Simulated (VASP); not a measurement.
Here is the system:

```yaml
crystal:
  lattice:
    - [4.98152, 0.00000, 0.00000]
    - [-2.49076, 4.31413, 0.00000]
    - [0.00000, 0.00000, 3.28710]
  atoms:
    - { symbol: Ce, position: [0.00000, 0.00000, 0.00000] }
    - { symbol: Hg, position: [0.33333, 0.66667, 0.50000] }
    - { symbol: Hg, position: [0.66667, 0.33333, 0.50000] }
```

Method: PBEsol GGA, VASP's PBE PAW potentials (set 64) (plane waves; VASP). Run with 400 eV cut-off, 8×8×10 Γ-centred mesh, tetrahedra with Blöchl corrections, potentials Ce Hg.

The run has a spin-polarised start.  Unless said otherwise, spin-orbit coupling is left out, though it shifts the bands of the heavy elements here.

What does the run give for the cell moment, energy per atom (σ→0), band gap (on the k-mesh) with the smallest direct gap where there is one?

```
Quantity                                                    Result
------------------------  ----------------------------------------
band gap (on the k-mesh)  none (metal, semimetal or under 0.01 eV)
cell moment                                                1.23 μB
energy per atom (σ→0)                               -3.003 eV/atom
```

Give the moment on each site (PAW-sphere projection).

```tsv
site	moment (μB)
Ce1	0.99
Hg2	0.01
Hg3	0.01
```

The structure comes from a computed database's CeHg2 entry (P6/mmm); how it stands against other phases isn't given here. It was relaxed first, which changed the volume by -6 %.
